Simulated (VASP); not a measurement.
The input files of a VASP run:

INCAR:
```
SYSTEM = CeO2
PREC = Accurate
ENCUT = 300
EDIFF = 1E-6
NELM = 100
ALGO = Normal
LREAL = .FALSE.
LASPH = .TRUE.
ISMEAR = 0
SIGMA = 0.05
GGA = PE
LMAXMIX = 6
LWAVE = .FALSE.
LCHARG = .FALSE.
ISIF = 3
IBRION = 2
NSW = 40
EDIFFG = -0.01
```

**POSCAR**
```
CeO2
1
    0.0000000000     2.7591000000     2.7591000000
    2.7591000000     0.0000000000     2.7591000000
    2.7591000000     2.7591000000     0.0000000000
Ce O
1 2
Direct
  0.0000000000   0.0000000000   0.0000000000
  0.2500000000   0.2500000000   0.2500000000
  0.7500000000   0.7500000000   0.7500000000
```

File KPOINTS:
```
Automatic mesh
0
Gamma
5 5 5
0 0 0
```

POTCAR, in this order: Ce O (PBE.64 set). Program: vasp_std.

**Question.** What happens when VASP runs on this input?

**Answer.** There is a fault: ENCUT is too low for a cell relaxation, so Pulay stress biases the volume. The run ends without an error. Against the sound run, the energy per atom (σ→0) falls by 0.337 eV/atom; the band gap increases by 0.39 eV; the volume drops by 10 %.

### standard output
```
...
DAV:  13    -0.281049952989E+02    0.12990E+01   -0.11207E+01   480   0.288E+01    0.279E+01
DAV:  14    -0.276522821329E+02    0.45271E+00   -0.85927E-01   416   0.848E+00    0.213E+01
DAV:  15    -0.276509360813E+02    0.13461E-02   -0.12211E+00   472   0.944E+00    0.149E+01
DAV:  16    -0.274710937101E+02    0.17984E+00   -0.41493E-01   352   0.475E+00    0.120E+01
DAV:  17    -0.272787723082E+02    0.19232E+00   -0.10898E+00   440   0.105E+01    0.102E+01
DAV:  18    -0.272708004051E+02    0.79719E-02   -0.21075E-01   592   0.396E+00    0.929E+00
DAV:  19    -0.272695751838E+02    0.12252E-02   -0.43350E-03   360   0.553E-01    0.951E+00
DAV:  20    -0.272549047117E+02    0.14670E-01   -0.23073E-01   448   0.498E+00    0.774E+00
DAV:  21    -0.273935693661E+02   -0.13866E+00   -0.54187E-01   504   0.667E+00    0.436E+00
DAV:  22    -0.274342557188E+02   -0.40686E-01   -0.39161E-02   448   0.215E+00    0.391E+00
DAV:  23    -0.274859601900E+02   -0.51704E-01   -0.25339E-02   528   0.161E+00    0.390E+00
DAV:  24    -0.273339319037E+02    0.15203E+00   -0.26959E-01   464   0.433E+00    0.253E+00
DAV:  25    -0.272521261844E+02    0.81806E-01   -0.19685E-01   480   0.431E+00    0.152E+00
DAV:  26    -0.272339042405E+02    0.18222E-01   -0.40407E-02   480   0.179E+00    0.937E-01
DAV:  27    -0.272252500518E+02    0.86542E-02   -0.28886E-02   472   0.143E+00    0.464E-01
DAV:  28    -0.272232284605E+02    0.20216E-02   -0.11955E-02   496   0.928E-01    0.196E-01
DAV:  29    -0.272231436824E+02    0.84778E-04   -0.69915E-04   560   0.230E-01    0.125E-01
DAV:  30    -0.272231224945E+02    0.21188E-04   -0.63933E-04   504   0.232E-01    0.471E-02
DAV:  31    -0.272231231085E+02   -0.61403E-06   -0.15685E-04   464   0.106E-01    0.546E-02
DAV:  32    -0.272231258733E+02   -0.27648E-05   -0.11431E-05   432   0.306E-02    0.475E-02
DAV:  33    -0.272231210985E+02    0.47748E-05   -0.72237E-06   384   0.240E-02    0.392E-02
DAV:  34    -0.272231164412E+02    0.46573E-05   -0.12198E-05   432   0.263E-02    0.363E-02
DAV:  35    -0.272231119047E+02    0.45366E-05   -0.17054E-05   464   0.333E-02    0.191E-02
DAV:  36    -0.272231114236E+02    0.48109E-06   -0.10230E-06   208   0.101E-02
   3 F= -.27223111E+02 E0= -.27223111E+02  d E =-.734816E+00
 curvature:  -0.10 expect dE=-0.149E-01 dE for cont linesearch -0.149E-01
 ZBRENT: interpolating
 opt :   0.2557  next Energy=   -27.236970 (dE=-0.749E+00)
 bond charge predicted
       N       E                     dE             d eps       ncg     rms          rms(c)
DAV:   1    -0.272846555905E+02   -0.61544E-01   -0.12286E+00   336   0.116E+01    0.415E+00
DAV:   2    -0.272549014179E+02    0.29754E-01   -0.35577E-01   472   0.632E+00    0.883E-01
DAV:   3    -0.272497647831E+02    0.51366E-02   -0.27953E-01   480   0.454E+00    0.136E+00
DAV:   4    -0.272411920059E+02    0.85728E-02   -0.60212E-02   488   0.235E+00    0.965E-02
DAV:   5    -0.272411851386E+02    0.68673E-05   -0.27807E-03   536   0.270E-01    0.100E-01
DAV:   6    -0.272412250622E+02   -0.39924E-04   -0.85340E-05   424   0.596E-02    0.761E-02
DAV:   7    -0.272413410941E+02   -0.11603E-03   -0.49234E-04   480   0.183E-01    0.706E-02
DAV:   8    -0.272413368178E+02    0.42763E-05   -0.62909E-05   424   0.721E-02    0.295E-02
DAV:   9    -0.272413343135E+02    0.25044E-05   -0.19507E-05   464   0.344E-02    0.131E-02
DAV:  10    -0.272413337693E+02    0.54420E-06   -0.36940E-06   328   0.202E-02
   4 F= -.27241334E+02 E0= -.27241334E+02  d E =-.753038E+00
 curvature:  -0.09 expect dE=-0.918E-03 dE for cont linesearch -0.918E-03
 ZBRENT: interpolating
 opt :   0.2663  next Energy=   -27.242570 (dE=-0.754E+00)
 bond charge predicted
       N       E                     dE             d eps       ncg     rms          rms(c)
DAV:   1    -0.272477391886E+02   -0.64049E-02   -0.14520E-01   328   0.399E+00    0.146E+00
DAV:   2    -0.272443504129E+02    0.33888E-02   -0.44830E-02   472   0.226E+00    0.314E-01
DAV:   3    -0.272436085555E+02    0.74186E-03   -0.33976E-02   472   0.158E+00    0.482E-01
DAV:   4    -0.272426156601E+02    0.99290E-03   -0.73768E-03   488   0.827E-01    0.299E-02
DAV:   5    -0.272426138755E+02    0.17846E-05   -0.28343E-04   536   0.879E-02    0.340E-02
DAV:   6    -0.272426191034E+02   -0.52279E-05   -0.97300E-06   408   0.186E-02    0.288E-02
DAV:   7    -0.272426365077E+02   -0.17404E-04   -0.37280E-05   560   0.415E-02    0.154E-02
DAV:   8    -0.272426335744E+02    0.29333E-05   -0.12182E-05   336   0.223E-02    0.651E-03
DAV:   9    -0.272426332983E+02    0.27611E-06   -0.92270E-07   160   0.112E-02
   5 F= -.27242633E+02 E0= -.27242633E+02  d E =-.754337E+00
 curvature:  -0.13 expect dE=-0.262E-07 dE for cont linesearch -0.262E-07
 trial: gam=-0.00020 g(F)=  0.262E-46 g(S)=  0.209E-06 ort = 0.107E-02 (trialstep = 0.853E+00)
 search vector abs. value=  0.100E-09
 reached required accuracy - stopping structural energy minimisation
```

OUTCAR:
```
------------------------ aborting loop because EDIFF is reached ----------------------------------------
  FORCE on cell =-STRESS in cart. coord.  units (eV):
  Direction    XX          YY          ZZ          XY          YZ          ZX
  --------------------------------------------------------------------------------------
  Total       -0.0020810     -0.0020810     -0.0020810     -0.0000000     -0.0000000     -0.0000000
  in kB       -0.0912681     -0.0912681     -0.0912681     -0.0000000     -0.0000000     -0.0000000
  external PRESSURE =      -0.0912681 kB  Pullay stress =       0.0000000 kB
  volume of cell :       36.53
      direct lattice vectors                 reciprocal lattice vectors
     0.000000000  2.633550248  2.633550248    -0.189857779  0.189857779  0.189857779
     2.633550248 -0.000000000  2.633550248     0.189857779 -0.189857779  0.189857779
     2.633550248  2.633550248 -0.000000000     0.189857779  0.189857779 -0.189857779
 POSITION                                       TOTAL-FORCE (eV/Angst)
 -----------------------------------------------------------------------------------
      0.00000      0.00000      0.00000        -0.000000     -0.000000     -0.000000
      1.31678      1.31678      1.31678         0.000000      0.000000      0.000000
      3.95033      3.95033      3.95033        -0.000000     -0.000000      0.000000
 -----------------------------------------------------------------------------------
    total drift:                               -0.000000      0.000000     -0.000000
  FREE ENERGIE OF THE ION-ELECTRON SYSTEM (eV)
  ---------------------------------------------------
  free  energy   TOTEN  =       -27.2426332983 eV

  energy  without entropy=      -27.2426332983  energy(sigma->0) =      -27.24263330

 reached required accuracy - stopping structural energy minimisation
```
(Selected blocks of OUTCAR.)

To mend it, set ENCUT = 520.

The mended run (PBE GGA, plane waves, VASP's PBE PAW potentials (set 64)) converges, and its OSZICAR ends with
```
   3 F= -.26232139E+02 E0= -.26232139E+02  d E =-.190830E-01
```

The compound is CeO2 in the fluorite structure. The run is not spin-polarised, so no magnetic state was tried.
